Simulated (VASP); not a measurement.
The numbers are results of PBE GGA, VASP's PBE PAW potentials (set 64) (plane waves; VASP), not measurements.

A VASP calculation is set up with these files.

### KPOINTS
```
Automatic mesh
0
Gamma
11 11 11
0 0 0
```

**POSCAR**
```
GaSb
1
    0.0000000000     3.1061202464     3.1061202464
    3.1061202464     0.0000000000     3.1061202464
    3.1061202464     3.1061202464     0.0000000000
Ga Sb
1 1
Direct
  0.0000000000   0.0000000000   0.0000000000
  0.2500000000   0.2500000000   0.2500000000
```

**INCAR**
```
# general
SYSTEM  = GaSb
PREC    = Accurate
ENCUT   = 400
LREAL   = .FALSE.   # projection in real space or not
LASPH   = .TRUE.   # aspherical one-centre terms

# electronic loop
EDIFF   = 1E-7
NELM    = 100   # most electronic steps
ALGO    = Normal
LMAXMIX = 4   # l cut-off of mixed one-centre charges

# smearing
ISMEAR  = -5   # tetrahedra, Bloechl

# functional
GGA     = PE

# ions
ISIF    = 2   # forces and stress, cell fixed

# output
LWAVE   = .FALSE.
LCHARG  = .TRUE.
LORBIT  = 11
NEDOS   = 601   # DOS grid
```

POTCAR, in this order: Ga_d Sb (PBE.64 set). Program: vasp_std.

Output

File OSZICAR:
```
       N       E                     dE             d eps       ncg     rms          rms(c)
DAV:   1     0.717413860417E+02    0.71741E+02   -0.78229E+03  1456   0.145E+03
DAV:   2    -0.240083574574E+01   -0.74142E+02   -0.72460E+02  1616   0.277E+02
DAV:   3    -0.733287050690E+01   -0.49320E+01   -0.49143E+01  1841   0.670E+01
DAV:   4    -0.741666529427E+01   -0.83795E-01   -0.83774E-01  1664   0.988E+00
DAV:   5    -0.741912897370E+01   -0.24637E-02   -0.24637E-02  1940   0.146E+00    0.301E+00
DAV:   6    -0.738031425201E+01    0.38815E-01   -0.71164E-02  2043   0.460E+00    0.181E+00
DAV:   7    -0.736984100474E+01    0.10473E-01   -0.38952E-02  1681   0.182E+00    0.338E-01
DAV:   8    -0.737075684222E+01   -0.91584E-03   -0.46489E-03  1780   0.930E-01    0.679E-02
DAV:   9    -0.737123133993E+01   -0.47450E-03   -0.69282E-04  1617   0.236E-01    0.329E-02
DAV:  10    -0.737128747635E+01   -0.56136E-04   -0.65996E-05  1761   0.548E-02    0.997E-03
DAV:  11    -0.737130406093E+01   -0.16585E-04   -0.28462E-05  1536   0.474E-02    0.372E-03
DAV:  12    -0.737130523161E+01   -0.11707E-05   -0.17404E-06  1736   0.103E-02    0.108E-03
DAV:  13    -0.737130502354E+01    0.20807E-06   -0.66172E-08  1121   0.201E-03    0.145E-04
DAV:  14    -0.737130507312E+01   -0.49581E-07   -0.22989E-08  1018   0.126E-03
   1 F= -.73713051E+01 E0= -.73713051E+01  d E =0.000000E+00
```

**OUTCAR**
```
------------------------ aborting loop because EDIFF is reached ----------------------------------------
  FORCE on cell =-STRESS in cart. coord.  units (eV):
  Direction    XX          YY          ZZ          XY          YZ          ZX
  --------------------------------------------------------------------------------------
  Total       -0.0174952     -0.0174952     -0.0174952      0.0000000      0.0000000     -0.0000000
  in kB       -0.4676747     -0.4676747     -0.4676747      0.0000000      0.0000000     -0.0000000
  external PRESSURE =      -0.4676747 kB  Pullay stress =       0.0000000 kB
  volume of cell :       59.94
      direct lattice vectors                 reciprocal lattice vectors
     0.000000000  3.106120246  3.106120246    -0.160972519  0.160972519  0.160972519
     3.106120246  0.000000000  3.106120246     0.160972519 -0.160972519  0.160972519
     3.106120246  3.106120246  0.000000000     0.160972519  0.160972519 -0.160972519
  FREE ENERGIE OF THE ION-ELECTRON SYSTEM (eV)
  ---------------------------------------------------
  free  energy   TOTEN  =        -7.3713050731 eV

  energy  without entropy=       -7.3713050731  energy(sigma->0) =       -7.37130507

 total charge

# of ion       s       p       d       tot
------------------------------------------
    1        0.912   0.723   9.958  11.592
    2        1.135   1.312   0.025   2.471
--------------------------------------------------
tot          2.047   2.034   9.982  14.063
```
(Selected blocks of OUTCAR.)

GaSb is a semiconductor, but PBE closes its gap here, at the relaxed PBE volume and without spin–orbit coupling. For a system without a gap the tetrahedron method with Blöchl corrections gives inexact stress and forces.

The compound is GaSb in the zinc blende structure. It was relaxed first, which changed the volume by +6 %.
